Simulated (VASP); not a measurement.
These are PBEsol GGA, VASP's PBE PAW potentials (set 64) (plane waves; VASP) values and carry that method's errors.

VASP ran on this input.

### KPOINTS
```
Automatic mesh
0
Gamma
  5 5 1
```

POSCAR:
```
PbF2
28.3529050
  0.1490148893   0.0000000000   0.0000000000
 -0.1490148893   0.1490148893   0.0000000000
  0.0000000000   0.0000000000   1.0000000000
F Pb
8 4
Direct
  0.5000000000   0.5000000000   0.4217560000
  0.5000000000   0.0000000000   0.4217560000
  0.5000000000   0.0000000000   0.3174280000
  0.5000000000   0.5000000000   0.3174280000
  0.5000000000   0.5000000000   0.6304080000
  0.5000000000   0.0000000000   0.6304080000
  0.5000000000   0.0000000000   0.5260800000
  0.5000000000   0.5000000000   0.5260800000
  0.0000000000   0.0000000000   0.4739200000
  0.0000000000   0.5000000000   0.3695920000
  0.0000000000   0.0000000000   0.6825720000
  0.0000000000   0.5000000000   0.5782440000
```

**INCAR**
```
# general
SYSTEM   =  PbF2
PREC     =  Accurate
ENCUT    =  400
LREAL    =  .FALSE.
LASPH    =  .TRUE.

# electronic loop
EDIFF    =  1E-6
NELM     =  100
ALGO     =  Normal
LMAXMIX  =  4

# smearing
ISMEAR   =  -1
SIGMA    =  0.1

# functional
GGA      =  PS

# ions
ISIF     =  2

# output
LWAVE    =  .FALSE.
LCHARG   =  .FALSE.
```

POTCAR, in this order: F Pb_d (PBE.64 set). Program: vasp_std.

Output of the run:

**OSZICAR**
```
       N       E                     dE             d eps       ncg     rms          rms(c)
DAV:   1     0.126166459421E+04    0.12617E+04   -0.46591E+04   852   0.128E+03
DAV:   2     0.131591559149E+03   -0.11301E+04   -0.10890E+04   950   0.402E+02
DAV:   3    -0.588902735163E+02   -0.19048E+03   -0.18779E+03  1048   0.202E+02
DAV:   4    -0.654784783451E+02   -0.65882E+01   -0.65500E+01   984   0.468E+01
DAV:   5    -0.657363773762E+02   -0.25790E+00   -0.25765E+00  1074   0.823E+00    0.145E+01
DAV:   6    -0.566499172644E+02    0.90865E+01   -0.26521E+01  1352   0.628E+01    0.170E+01
DAV:   7    -0.596653659422E+02   -0.30154E+01   -0.51401E+01  1104   0.152E+01    0.744E+00
DAV:   8    -0.572934937216E+02    0.23719E+01   -0.14640E+00  1191   0.906E+00    0.565E+00
DAV:   9    -0.563267102404E+02    0.96678E+00   -0.23051E+00  1330   0.207E+01    0.139E+01
DAV:  10    -0.548573612108E+02    0.14693E+01   -0.18121E+01  1056   0.658E+00    0.366E+00
DAV:  11    -0.552287187688E+02   -0.37136E+00   -0.38072E-01  1024   0.252E+00    0.454E+00
DAV:  12    -0.547958279327E+02    0.43289E+00   -0.52195E-02  1152   0.152E+00    0.401E+00
DAV:  13    -0.544548961306E+02    0.34093E+00   -0.25533E-02  1264   0.110E+00    0.289E+00
DAV:  14    -0.544416145928E+02    0.13282E-01   -0.99394E-03  1024   0.434E-01    0.282E+00
DAV:  15    -0.544130914001E+02    0.28523E-01   -0.20465E-03  1096   0.255E-01    0.269E+00
DAV:  16    -0.543790727421E+02    0.34019E-01   -0.19958E-01  1226   0.175E+00    0.310E+00
DAV:  17    -0.543674019415E+02    0.11671E-01   -0.17135E-02   904   0.416E-01    0.290E+00
DAV:  18    -0.543747546001E+02   -0.73527E-02   -0.11151E-03  1096   0.172E-01    0.296E+00
DAV:  19    -0.543937586928E+02   -0.19004E-01   -0.10171E+00  1189   0.144E+00    0.276E+00
DAV:  20    -0.543351684965E+02    0.58590E-01   -0.11968E-02   970   0.483E-01    0.213E+00
DAV:  21    -0.542854373705E+02    0.49731E-01   -0.61013E-03  1192   0.407E-01    0.810E-01
DAV:  22    -0.542853753637E+02    0.62007E-04   -0.13482E-03   930   0.163E-01    0.727E-01
DAV:  23    -0.542824699485E+02    0.29054E-02   -0.11938E-02  1061   0.338E-01    0.333E-01
DAV:  24    -0.542813118079E+02    0.11581E-02   -0.10912E-03  1008   0.126E-01    0.126E-01
DAV:  25    -0.542838002933E+02   -0.24885E-02   -0.38704E-04  1176   0.120E-01    0.380E-01
DAV:  26    -0.542819263902E+02    0.18739E-02   -0.16721E-04  1061   0.755E-02    0.106E-01
DAV:  27    -0.542818572647E+02    0.69126E-04   -0.14765E-04  1024   0.574E-02    0.473E-02
DAV:  28    -0.542818884288E+02   -0.31164E-04   -0.27573E-04  1133   0.675E-02    0.533E-02
DAV:  29    -0.542819311747E+02   -0.42746E-04   -0.20924E-05   992   0.208E-02    0.674E-02
DAV:  30    -0.542819524644E+02   -0.21290E-04   -0.30641E-05   890   0.233E-02    0.375E-02
DAV:  31    -0.542819864270E+02   -0.33963E-04   -0.22760E-05   848   0.216E-02    0.186E-02
DAV:  32    -0.542819908101E+02   -0.43830E-05   -0.80122E-06   877   0.123E-02    0.688E-03
DAV:  33    -0.542820154768E+02   -0.24667E-04   -0.76053E-06   829   0.102E-02    0.275E-02
DAV:  34    -0.542820163463E+02   -0.86951E-06   -0.18706E-06   666   0.773E-03
   1 F= -.54282016E+02 E0= -.54156757E+02  d E =-.250520E+00
```

**OUTCAR**
```
------------------------ aborting loop because EDIFF is reached ----------------------------------------
  FORCE on cell =-STRESS in cart. coord.  units (eV):
  Direction    XX          YY          ZZ          XY          YZ          ZX
  --------------------------------------------------------------------------------------
  Total      -16.1142466    -16.1142466    -15.8521093      0.0000000      0.0000000      0.0000000
  in kB      -51.0115558    -51.0115558    -50.1817294      0.0000000      0.0000000      0.0000000
  external PRESSURE =     -50.7349470 kB  Pullay stress =       0.0000000 kB
  volume of cell :      506.12
      direct lattice vectors                 reciprocal lattice vectors
     4.225005000  0.000000000  0.000000000     0.236686110  0.236686110  0.000000000
    -4.225005000  4.225005000  0.000000000     0.000000000  0.236686110  0.000000000
     0.000000000  0.000000000 28.352905000     0.000000000  0.000000000  0.035269755
 POSITION                                       TOTAL-FORCE (eV/Angst)
 -----------------------------------------------------------------------------------
      0.00000      2.11250     11.95801        -0.000000      0.000000      0.528931
      2.11250      0.00000     11.95801         0.000000     -0.000000      0.528931
      2.11250      0.00000      9.00001        -0.000000      0.000000      1.469716
      0.00000      2.11250      9.00001         0.000000     -0.000000      1.469716
      0.00000      2.11250     17.87390        -0.000000      0.000000      0.424313
      2.11250      0.00000     17.87390         0.000000     -0.000000      0.424313
      2.11250      0.00000     14.91590         0.000000     -0.000000      0.544126
      0.00000      2.11250     14.91590        -0.000000     -0.000000      0.544126
      0.00000      0.00000     13.43701         0.000000     -0.000000     -1.120439
     -2.11250      2.11250     10.47901         0.000000     -0.000000     -3.222609
      0.00000      0.00000     19.35290        -0.000000     -0.000000     -0.533335
     -2.11250      2.11250     16.39490         0.000000     -0.000000     -1.057787
 -----------------------------------------------------------------------------------
    total drift:                                0.000000      0.000000     -0.005459
  FREE ENERGIE OF THE ION-ELECTRON SYSTEM (eV)
  ---------------------------------------------------
  free  energy   TOTEN  =       -54.2820163463 eV

  energy  without entropy=      -54.0314967140  energy(sigma->0) =      -54.15675653
```
(Selected blocks of OUTCAR.)

File OUTCAR:
```
 val. band max:       -2.3130352387   @ k =   0.0000   0.4000   0.0000

 cond. band min:      -2.1172040269   @ k =   0.4000   0.0000   0.0000


 Fermi energy:        -2.3043437558

 k-point     1 :       0.0000    0.0000    0.0000
  band No.  band energies     occupation
      1     -26.3685      2.00000
      2     -26.0192      2.00000
      3     -25.2556      2.00000
      4     -24.9054      2.00000
      5     -24.2637      2.00000
      6     -23.9172      2.00000
      7     -21.8092      2.00000
      8     -21.5264      2.00000
      9     -20.5319      2.00000
     10     -20.4993      2.00000
     11     -20.4993      2.00000
     12     -20.4098      2.00000
     13     -20.4073      2.00000
     14     -19.3185      2.00000
     15     -19.3185      2.00000
     16     -19.3166      2.00000
     17     -19.2919      2.00000
     18     -19.2440      2.00000
     19     -18.3058      2.00000
     20     -18.3058      2.00000
     21     -18.3056      2.00000
     22     -18.2772      2.00000
     23     -18.2278      2.00000
     24     -17.1203      2.00000
     25     -17.1189      2.00000
     26     -17.1189      2.00000
     27     -17.0866      2.00000
     28     -17.0275      2.00000
     29     -11.8152      2.00000
     30     -10.6400      2.00000
     31      -9.5824      2.00000
     32      -8.6776      2.00000
     33      -8.6776      2.00000
     34      -8.1027      2.00000
     35      -7.6281      2.00000
     36      -7.5765      2.00000
     37      -7.5765      2.00000
     38      -7.2980      2.00000
     39      -7.2979      2.00000
     40      -6.7672      2.00000
     41      -6.4893      2.00000
     42      -6.4893      2.00000
     43      -6.4864      2.00000
     44      -6.1919      2.00000
     45      -6.1919      2.00000
     46      -5.5038      2.00000
     47      -5.4272      2.00000
     48      -5.2560      2.00000
     49      -5.2559      2.00000
     50      -4.3555      2.00000
     51      -3.8448      2.00000
...
```

At this cut-off the stress carries a Pulay error, which pulls relaxed volumes low. The cell holds a wide vacuum, so values per volume refer to the whole cell. Unless said otherwise, spin-orbit coupling is left out, though it shifts the bands of the heavy elements here.

The cell is an unrelaxed slab cut from fluorite-type PbF2, with vacuum. One face ends in F and the other in Pb, so the slab is polar, and no dipole correction was set. The nearly closed gap and the partial occupations at the Fermi level belong to this polar slab and the smearing, not to bulk PbF2, which is a wide-gap insulator.
